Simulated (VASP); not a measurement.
These are PBE GGA, VASP's PBE PAW potentials (set 64) (plane waves; VASP) values and carry that method's errors.

Input for VASP

**INCAR**
```
! general
SYSTEM  =  NaF
PREC    =  Accurate
ENCUT   =  400
LREAL   =  .FALSE.   ! projection in real space or not
LASPH   =  .TRUE.

! electronic loop
EDIFF   =  1E-6
NELM    =  100
ALGO    =  Normal   ! blocked Davidson

! smearing
ISMEAR  =  0   ! Gaussian
SIGMA   =  0.01   ! width (eV)

! functional
GGA     =  PE   ! PBE

! ions
ISIF    =  2

! output
LWAVE   =  .FALSE.
LCHARG  =  .FALSE.
```

POSCAR:
```
NaF
1
    0.0000000000     2.2858950000     2.2858950000
    2.2858950000     0.0000000000     2.2858950000
    2.2858950000     2.2858950000     0.0000000000
Na F
1 1
Direct
 -0.0009370000  -0.0013100000  -0.0037460000
  0.5009370000   0.5013100000   0.5037460000
```

**KPOINTS**
```
Automatic
0
Gamma
8 8 8
0 0 0
```

POTCAR, in this order: Na_pv F (PBE.64 set). Program: vasp_std.

Task: What will the output report for the number of irreducible k-points (NKPTS), largest plane-wave count, number of space-group operations, FFT grid (NGX, NGY, NGZ)?

Result: 
| Quantity | Value |
|---|---|
| number of irreducible k-points (NKPTS) | 260 |
| largest plane-wave count | 445 |
| number of space-group operations | 1 |
| FFT grid (NGX, NGY, NGZ) | 24 × 24 × 24 |

The structure comes from a computed database's NaF entry; how it stands against other phases isn't given here. The cell was not relaxed at this level, atoms are displaced from their ideal sites.
